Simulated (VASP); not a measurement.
VASP runs on TlF (space group P4/nmm) share one base input (LDA (Ceperley-Alder, Perdew-Zunger), plane waves, VASP's LDA PAW potentials (set 64)) and change the settings named in each case.

### INCAR
```
ENCUT = 400
ISIF = 2   # forces and stress, cell fixed
ALGO = Normal
LREAL = .FALSE.
PREC = Accurate
EDIFF = 1E-6   # SCF stop (eV)
NELM = 100   # most electronic steps
ISMEAR = 0
LASPH = .TRUE.
LMAXMIX = 4   # l cut-off of mixed one-centre charges
LWAVE = .FALSE.
SIGMA = 0.01   # width (eV)
SYSTEM = TlF
LCHARG = .FALSE.
```

### KPOINTS
```
Automatic mesh
0
Gamma
5 5 3
0 0 0
```

### POSCAR
```
TlF
1
    3.6889300000     0.0000000000     0.0000000000
    0.0000000000     3.6889300000     0.0000000000
    0.0000000000     0.0000000000     6.2235800000
Tl F
2 2
Direct
  0.0000000000   0.5000000000   0.7441700000
  0.5000000000   0.0000000000   0.2558300000
  0.5000000000   0.0000000000   0.8642300000
  0.0000000000   0.5000000000   0.1357700000
```

POTCAR, in this order: Tl_d F (LDA.64 set). Program: vasp_std.

```tsv
change	E(σ→0) (eV/atom)	pressure (GPa)	largest force (eV/Å)
base run	-4.2721	-7.67	0.311
GGA = PS, POTCAR Tl_d F (PBE.64 set)	-3.9583	-5.22	0.095
GGA_COMPAT = .FALSE., LNONCOLLINEAR = .TRUE., LSORBIT = .TRUE., MAGMOM = 0.0 0.0 0.0 0.0 0.0 0.0 0.0 0.0 0.0 0.0 0.0 0.0, program vasp_ncl	-4.3658	-7.82	0.328
KPOINTS 1×1×1 Γ-centred mesh	-5.2154	-18.74	2.313
```
 Energies of different potentials or functionals have different zeros.  Unless said otherwise, spin-orbit coupling is left out, though it shifts the bands of the heavy elements here. At 400 eV the pressure can carry a Pulay error.

Left out are runs that ran out of time, are held back, or changed the cell or the kind of run, fixed moments of cells without a moment, rows past the twelfth, gaps on odd meshes, pressures of charged cells and columns that move by less than the noise.

The structure comes from a computed database's TlF entry; how it stands against other phases isn't given here. The cell was not relaxed at this level, forces remain on its atoms.
